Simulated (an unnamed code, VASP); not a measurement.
# Cross-check of Al (Al(100) film of 5 layers) between VASP and the unnamed code

Wanted: the spread between two codes on one cell, functional and k mesh. The cell is taken from a series of runs on this material, whose earlier steps may have relaxed, scaled, displaced or heated it; both programs get it as it stands.

Calculated with the unnamed code; plane waves, with VASP 6.6.1 beside it; PBE.

### Step 1. Set-up

The cell holds 5 atoms: 5 Al. Its edges and angles: a = 2.787 Å, b = 2.787 Å, c = 40.000 Å, α = 90.0°, β = 90.0°, γ = 90.0°. It derives from Al. Vacuum lies along c.

Structure file:

```cif
data_structure
_symmetry_space_group_name_H-M 'P 1'
_symmetry_Int_Tables_number 1
_cell_length_a 2.7869
_cell_length_b 2.7869
_cell_length_c 40.0000
_cell_angle_alpha 90.000
_cell_angle_beta 90.000
_cell_angle_gamma 90.000
_cell_volume 310.66
loop_
_atom_site_label
_atom_site_type_symbol
_atom_site_fract_x
_atom_site_fract_y
_atom_site_fract_z
_atom_site_occupancy
Al1 Al 0.00000 0.00000 0.13405 1
Al2 Al 0.50000 0.50000 0.18610 1
Al3 Al 0.00000 0.00000 0.23875 1
Al4 Al 0.50000 0.50000 0.29140 1
Al5 Al 0.00000 0.00000 0.34345 1
```

### Step 2. VASP: zone-centre phonons, PBE

Second derivatives magnify differences that forces hide, and they need a tight electronic threshold.

Lines of VASP's logs that name or quote its potential files are left out.

Input file INCAR:

```
SYSTEM = Al
PREC = Accurate
ENCUT = 500
EDIFF = 1E-08
NELM = 120
ISMEAR = 1
SIGMA = 0.2
LREAL = .FALSE.
ALGO = Normal
GGA = PE
NBANDS = 13
LORBIT = 11
LWAVE = .FALSE.
LCHARG = .FALSE.
ISIF = 2
IBRION = 8
LASPH = .TRUE.
GGA_COMPAT = .FALSE.
NELMDL = -8
KPAR = 2
```

Input file POSCAR:

```
Al
1.0
    2.7868658783      0.0000000000      0.0000000000
    0.0000000000      2.7868658783      0.0000000000
    0.0000000000      0.0000000000     39.9999996320
Al
5
Direct
    0.0000000000      0.0000000000      0.1340493111
    0.5000000000      0.5000000000      0.1860978841
    0.0000000000      0.0000000000      0.2387500022
    0.5000000000      0.5000000000      0.2914021203
    0.0000000000      0.0000000000      0.3434506933
```

Input file KPOINTS:

```
Automatic mesh
0
Gamma
6 6 1
0 0 0
```

Potentials, in the order of the species: Al (PBE family, release 64).

Command:

```console
$ mpirun -np 2 vasp_std
```

Numbers of over 12 decimals in the logs are rounded to 6 here.

Output:

```text
[banner, memory and clock lines left out]
running    2 mpi-ranks, on    1 nodes
 distrk:  each k-point on    1 cores,    2 groups
 distr:  one band on    1 cores,    1 groups

 POSCAR found type information on POSCAR Al
 POSCAR found :  1 types and       5 ions
 LDA part: xc-table for (Slater+PW92), standard interpolation
 POSCAR, INCAR and KPOINTS ok, starting setup
 FFT: planning ... GRIDC
 FFT: planning ... GRID_SOFT
 FFT: planning ... GRID
 WAVECAR not read
 entering main loop
       N       E                     dE             d eps       ncg     rms          rms(c)
DAV:   1     0.609973833505E+02    0.60997E+02   -0.43394E+03   260   0.731E+02
DAV:   2    -0.155949617636E+02   -0.76592E+02   -0.68004E+02   380   0.130E+02
DAV:   3    -0.185062686183E+02   -0.29113E+01   -0.27855E+01   344   0.272E+01
DAV:   4    -0.186094738490E+02   -0.10321E+00   -0.10289E+00   388   0.661E+00
DAV:   5    -0.186159058481E+02   -0.64320E-02   -0.64303E-02   431   0.146E+00
DAV:   6    -0.186161407334E+02   -0.23489E-03   -0.23485E-03   444   0.264E-01
DAV:   7    -0.186161527159E+02   -0.11982E-04   -0.11982E-04   431   0.476E-02
DAV:   8    -0.186161534124E+02   -0.69646E-06   -0.69639E-06   457   0.104E-02    0.331E+00
DAV:   9    -0.180212681957E+02    0.59489E+00   -0.26110E+00   280   0.781E+00    0.201E+00
DAV:  10    -0.178755471872E+02    0.14572E+00   -0.70848E-01   275   0.548E+00    0.120E+00
DAV:  11    -0.178132171193E+02    0.62330E-01   -0.22046E-01   300   0.221E+00    0.363E-01
DAV:  12    -0.178108267814E+02    0.23903E-02   -0.19619E-02   331   0.781E-01    0.223E-01
DAV:  13    -0.178093470123E+02    0.14798E-02   -0.22733E-03   339   0.269E-01    0.125E-01
DAV:  14    -0.178074548464E+02    0.18922E-02   -0.17389E-03   300   0.174E-01    0.506E-02
[...]
DAV:  24    -0.178083494970E+02   -0.24765E-05   -0.47456E-08   283   0.764E-04    0.288E-04
DAV:  25    -0.178083523629E+02   -0.28659E-05   -0.98069E-08   258   0.736E-04    0.837E-05
DAV:  26    -0.178083527190E+02   -0.35608E-06   -0.24577E-09   234   0.223E-04    0.567E-05
DAV:  27    -0.178083532147E+02   -0.49569E-06   -0.51765E-09   225   0.207E-04    0.565E-05
DAV:  28    -0.178083533625E+02   -0.14776E-06   -0.43836E-10   199   0.970E-05    0.241E-05
DAV:  29    -0.178083534378E+02   -0.75309E-07   -0.27375E-10   209   0.745E-05    0.172E-05
DAV:  30    -0.178083534556E+02   -0.17831E-07   -0.13066E-11   191   0.394E-05    0.643E-06
DAV:  31    -0.178083534643E+02   -0.86415E-08    0.27229E-11   196   0.277E-05
   1 F= -.17808353E+02 E0= -.17799713E+02  d E =-.259221E-01
 Linear response reoptimize wavefunctions to high precision
DAV:   1    -0.178083534652E+02   -0.93996E-09    0.48732E-11   191   0.162E-05
DAV:   2    -0.178083534653E+02   -0.67303E-10    0.57300E-11   160   0.980E-06
 Linear response DOF=           6
 Linear response progress:
  Degree of freedom:   1/  6
       N       E                     dE             d eps       ncg     rms          rms(c)
RMM:   1    -0.366931042943E-02   -0.36693E-02   -0.25813E-03   755   0.305E-01
RMM:   2    -0.357991221021E-02    0.89398E-04   -0.11077E-04   667   0.684E-02    0.358E-02
RMM:   3    -0.355175516883E-02    0.28157E-04   -0.11613E-05   682   0.224E-02    0.220E-02
RMM:   4    -0.355682450875E-02   -0.50693E-05   -0.95653E-06   714   0.189E-02    0.417E-03
RMM:   5    -0.355584944318E-02    0.97507E-06   -0.11150E-06   777   0.459E-03    0.272E-03
RMM:   6    -0.355492959639E-02    0.91985E-06   -0.20451E-07   731   0.169E-03    0.858E-04
RMM:   7    -0.355468338381E-02    0.24621E-06   -0.44545E-08   719   0.102E-03    0.173E-04
RMM:   8    -0.355478664451E-02   -0.10326E-06   -0.96582E-10   757   0.282E-04    0.120E-04
RMM:   9    -0.355487836813E-02   -0.91724E-07   -0.49463E-09   736   0.108E-04    0.532E-05
RMM:  10    -0.355490074586E-02   -0.22378E-07    0.31487E-09   750   0.523E-05    0.144E-05
RMM:  11    -0.355488092713E-02    0.19819E-07    0.54671E-09   766   0.181E-05    0.615E-06
RMM:  12    -0.355487043739E-02    0.10490E-07    0.91120E-10   746   0.943E-06    0.105E-06
RMM:  13    -0.355486626926E-02    0.41681E-08    0.12995E-09   707   0.337E-06    0.425E-07
 first order change of Fermi-energy  -0.17593E-03
 force on displaced ion       1 direction 1 :  -0.919   0.000  -0.003
 Linear response progress:
  Degree of freedom:   2/  6
       N       E                     dE             d eps       ncg     rms          rms(c)
RMM:   1    -0.207035431334E-01   -0.20704E-01    0.24499E-02   639   0.658E-01
RMM:   2    -0.187286046941E-01    0.19749E-02   -0.10028E-03   426   0.203E-01    0.514E-02
RMM:   3    -0.188147609711E-01   -0.86156E-04   -0.47172E-04   449   0.864E-02    0.225E-02
RMM:   4    -0.188525834484E-01   -0.37822E-04   -0.61920E-05   495   0.320E-02    0.210E-02
RMM:   5    -0.188154493458E-01    0.37134E-04   -0.17108E-05   484   0.126E-02    0.132E-02
RMM:   6    -0.188234243820E-01   -0.79750E-05   -0.57731E-06   466   0.737E-03    0.727E-03
RMM:   7    -0.188143596975E-01    0.90647E-05   -0.12993E-06   448   0.582E-03    0.913E-04
RMM:   8    -0.188153343773E-01   -0.97468E-06   -0.10343E-07   471   0.159E-03    0.475E-04
RMM:   9    -0.188158595037E-01   -0.52513E-06   -0.21085E-08   471   0.588E-04    0.271E-04
RMM:  10    -0.188174644740E-01   -0.16050E-05   -0.24071E-08   471   0.480E-04    0.132E-04
RMM:  11    -0.188182086702E-01   -0.74420E-06   -0.10322E-08   492   0.260E-04    0.866E-05
RMM:  12    -0.188191843214E-01   -0.97565E-06   -0.42957E-08   458   0.414E-04    0.446E-05
RMM:  13    -0.188193135122E-01   -0.12919E-06   -0.69572E-09   488   0.177E-04    0.250E-05
RMM:  14    -0.188194119895E-01   -0.98477E-07   -0.26807E-09   473   0.986E-05    0.161E-05
RMM:  15    -0.188194226253E-01   -0.10636E-07   -0.26673E-09   481   0.810E-05    0.926E-06
RMM:  16    -0.188194067066E-01    0.15919E-07   -0.15807E-09   477   0.577E-05    0.420E-06
RMM:  17    -0.188194136216E-01   -0.69150E-08   -0.96189E-10   482   0.246E-05    0.274E-06
 first order change of Fermi-energy   0.20210E+00
 force on displaced ion       1 direction 3 :  -0.000   0.000  -2.401
 Linear response progress:
  Degree of freedom:   3/  6
       N       E                     dE             d eps       ncg     rms          rms(c)
RMM:   1    -0.414769961441E-02   -0.41477E-02   -0.28621E-03   771   0.334E-01
RMM:   2    -0.394111818256E-02    0.20658E-03   -0.75968E-05   652   0.542E-02    0.363E-02
RMM:   3    -0.395102382977E-02   -0.99056E-05   -0.10219E-05   697   0.203E-02    0.224E-02
RMM:   4    -0.402083326273E-02   -0.69809E-04   -0.13079E-05   755   0.198E-02    0.996E-03
RMM:   5    -0.400730817659E-02    0.13525E-04   -0.47985E-06   787   0.530E-03    0.233E-03
RMM:   6    -0.400410477091E-02    0.32034E-05   -0.22976E-07   710   0.222E-03    0.771E-04
RMM:   7    -0.400279729877E-02    0.13075E-05   -0.14227E-08   731   0.109E-03    0.130E-04
RMM:   8    -0.400298921216E-02   -0.19191E-06   -0.20122E-09   751   0.324E-04    0.813E-05
RMM:   9    -0.400306250412E-02   -0.73292E-07    0.23156E-08   749   0.979E-05    0.389E-05
RMM:  10    -0.400311184689E-02   -0.49343E-07   -0.60072E-10   769   0.416E-05    0.143E-05
RMM:  11    -0.400313452814E-02   -0.22681E-07    0.24055E-09   762   0.194E-05    0.387E-06
RMM:  12    -0.400312858850E-02    0.59396E-08    0.12138E-09   765   0.105E-05    0.186E-06
 first order change of Fermi-energy  -0.13882E-03
 force on displaced ion       2 direction 1 :  -1.534   0.000  -0.072
 Linear response progress:
  Degree of freedom:   4/  6
       N       E                     dE             d eps       ncg     rms          rms(c)
RMM:   1    -0.206255120390E-01   -0.20626E-01    0.88403E-02   538   0.808E-01
RMM:   2    -0.194544017546E-01    0.11711E-02   -0.86025E-04   436   0.192E-01    0.620E-02
RMM:   3    -0.198383552491E-01   -0.38395E-03   -0.10615E-03   495   0.106E-01    0.560E-02
RMM:   4    -0.193570453800E-01    0.48131E-03   -0.13238E-04   505   0.349E-02    0.304E-02
RMM:   5    -0.192835199038E-01    0.73525E-04   -0.68198E-05   465   0.226E-02    0.135E-02
RMM:   6    -0.192954959355E-01   -0.11976E-04   -0.11929E-05   450   0.116E-02    0.671E-03
RMM:   7    -0.192954930719E-01    0.28635E-08   -0.97678E-07   447   0.559E-03    0.119E-03
RMM:   8    -0.192949419540E-01    0.55112E-06   -0.88829E-08   477   0.162E-03    0.365E-04
RMM:   9    -0.192944785537E-01    0.46340E-06   -0.11155E-08   473   0.496E-04    0.172E-04
RMM:  10    -0.192945759261E-01   -0.97372E-07   -0.19489E-08   482   0.303E-04    0.851E-05
RMM:  11    -0.192946502808E-01   -0.74355E-07   -0.31054E-08   471   0.230E-04    0.532E-05
RMM:  12    -0.192946545176E-01   -0.42368E-08   -0.34143E-08   461   0.289E-04    0.315E-05
 first order change of Fermi-energy   0.44085E-01
 force on displaced ion       2 direction 3 :  -0.000  -0.000  -4.758
 Linear response progress:
  Degree of freedom:   5/  6
       N       E                     dE             d eps       ncg     rms          rms(c)
RMM:   1    -0.419131214359E-02   -0.41913E-02   -0.33967E-03   763   0.322E-01
RMM:   2    -0.389170105723E-02    0.29961E-03   -0.51531E-05   651   0.470E-02    0.343E-02
RMM:   3    -0.389662864671E-02   -0.49276E-05   -0.81848E-06   656   0.173E-02    0.210E-02
RMM:   4    -0.393957152576E-02   -0.42943E-04   -0.13684E-05   665   0.198E-02    0.229E-03
RMM:   5    -0.393613179090E-02    0.34397E-05   -0.15570E-07   693   0.409E-03    0.728E-04
RMM:   6    -0.393496206854E-02    0.11697E-05    0.18423E-07   698   0.110E-03    0.225E-04
RMM:   7    -0.393500449762E-02   -0.42429E-07    0.23842E-08   717   0.276E-04    0.936E-05
RMM:   8    -0.393508319315E-02   -0.78696E-07    0.90254E-09   733   0.858E-05    0.320E-05
RMM:   9    -0.393512327050E-02   -0.40077E-07    0.24187E-09   722   0.275E-05    0.131E-05
RMM:  10    -0.393512784626E-02   -0.45758E-08   -0.92245E-10   745   0.105E-05    0.115E-06
 first order change of Fermi-energy  -0.50156E-04
 force on displaced ion       3 direction 1 :  -1.550   0.000   0.000
 Linear response progress:
  Degree of freedom:   6/  6
       N       E                     dE             d eps       ncg     rms          rms(c)
RMM:   1    -0.189895273877E-01   -0.18990E-01    0.12251E-01   584   0.819E-01
RMM:   2    -0.191739505222E-01   -0.18442E-03   -0.11756E-03   430   0.213E-01    0.477E-02
RMM:   3    -0.191054362568E-01    0.68514E-04   -0.48649E-04   448   0.907E-02    0.255E-02
RMM:   4    -0.192173506483E-01   -0.11191E-03   -0.57845E-05   489   0.310E-02    0.290E-02
RMM:   5    -0.190981846531E-01    0.11917E-03   -0.32387E-05   486   0.162E-02    0.106E-02
RMM:   6    -0.191038796431E-01   -0.56950E-05   -0.24757E-06   433   0.922E-03    0.221E-03
RMM:   7    -0.191031516644E-01    0.72798E-06    0.72332E-07   454   0.334E-03    0.672E-04
RMM:   8    -0.191024476718E-01    0.70399E-06   -0.36636E-08   480   0.100E-03    0.416E-04
RMM:   9    -0.191023331630E-01    0.11451E-06   -0.15936E-09   463   0.359E-04    0.150E-04
RMM:  10    -0.191023879626E-01   -0.54800E-07    0.12521E-08   469   0.165E-04    0.786E-05
RMM:  11    -0.191024444889E-01   -0.56526E-07    0.36403E-08   466   0.125E-04    0.607E-05
RMM:  12    -0.191024240726E-01    0.20416E-07    0.60051E-09   483   0.342E-05    0.336E-05
RMM:  13    -0.191023898072E-01    0.34265E-07   -0.40135E-09   464   0.106E-04    0.161E-05
RMM:  14    -0.191023882242E-01    0.15830E-08   -0.54732E-10   491   0.270E-05    0.750E-06
 first order change of Fermi-energy  -0.31890E-05
 force on displaced ion       3 direction 3 :   0.000  -0.000  -5.848
 Linear response finished
```

(Part 1 of 3 ends here.)

[Lines on the potential files, build, host, timing and source positions are cut from VASP's logs without a mark.]

[Logs are printed without paths, hosts, clocks, repeated set-up lines and the standing remarks that a program may print on its own settings, such as how far it seeks lower states.]

[Hosts, paths, dates, database ids (printed as entryN), source tags and the programs' standing remarks are cut or masked in the printed files.]

[VASP runs that did not converge can be left out without a line of their own.]
